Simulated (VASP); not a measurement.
VASP runs on Sn (space group P6/mmm) share one base input (PBE GGA, plane waves, VASP's PBE PAW potentials (set 64)) and change the settings named in each case.

### INCAR
```
ALGO = Normal
EDIFF = 1E-6
ENCUT = 300
GGA = PE
ISIF = 2
ISMEAR = -1
LASPH = .TRUE.
LCHARG = .FALSE.
LMAXMIX = 4
LREAL = .FALSE.
LWAVE = .FALSE.
NELM = 100
PREC = Accurate
SIGMA = 0.1
SYSTEM = Sn
```

POSCAR:
```
Sn
1.0
  5.2349650000   0.0000000000   0.0000000000
 -2.6174830000   4.5336130000   0.0000000000
  0.0000000000   0.0000000000   3.1839910000
Sn
3
Cartesian
  0.0000000000   0.0000000000   0.0000000000
 -0.0000029508   3.0224101779   1.5919955000
  2.6174849508   1.5112028221   1.5919955000
```

File KPOINTS:
```
Automatic mesh
0
Gamma
6 6 8
0 0 0
```

POTCAR, in this order: Sn_d (PBE.64 set). Program: vasp_std.

```json
[
 {"change": "base run", "E(σ→0) (eV/atom)": "-3.7398", "pressure (GPa)": "5.58", "−TS (eV)": "-0.0414"},
 {"change": "GGA = PS", "E(σ→0) (eV/atom)": "-4.2294", "pressure (GPa)": "2.31", "−TS (eV)": "-0.0414"},
 {"change": "GGA_COMPAT = .FALSE., LNONCOLLINEAR = .TRUE., LSORBIT = .TRUE., MAGMOM = 0.0 0.0 0.0 0.0 0.0 0.0 0.0 0.0 0.0, program vasp_ncl", "E(σ→0) (eV/atom)": "-3.7925", "pressure (GPa)": "5.58", "−TS (eV)": "___"},
 {"change": "KPOINTS 4×4×5 Γ-centred mesh", "E(σ→0) (eV/atom)": "-3.6778", "pressure (GPa)": "5.49", "−TS (eV)": "-0.0709"}
]
```

Question: Fill in the missing entries.

Answer: 
- GGA_COMPAT = .FALSE., LNONCOLLINEAR = .TRUE., LSORBIT = .TRUE., MAGMOM = 0.0 0.0 0.0 0.0 0.0 0.0 0.0 0.0 0.0, program vasp_ncl, −TS (eV): -0.0432

Energies of different potentials or functionals have different zeros.  Unless said otherwise, spin-orbit coupling is left out, though it shifts the bands of the heavy elements here. At 300 eV the pressure can carry a Pulay error. Between the two k-meshes the energy and −TS (per cell) move by more than spin-orbit coupling shifts them, so the small spin-orbit change in −TS holds for the 6×6×8 mesh and needn't survive a denser one.

Left out are runs that ran out of time, are held back, or changed the cell or the kind of run, fixed moments of cells without a moment, rows past the twelfth, gaps on odd meshes, pressures of charged cells and columns that move by less than the noise.

The structure was generated: Sn was put into an ordered model structure, which need not be its known phase. The cell was not relaxed at this level, its lattice was scaled by up to 2.5 %.
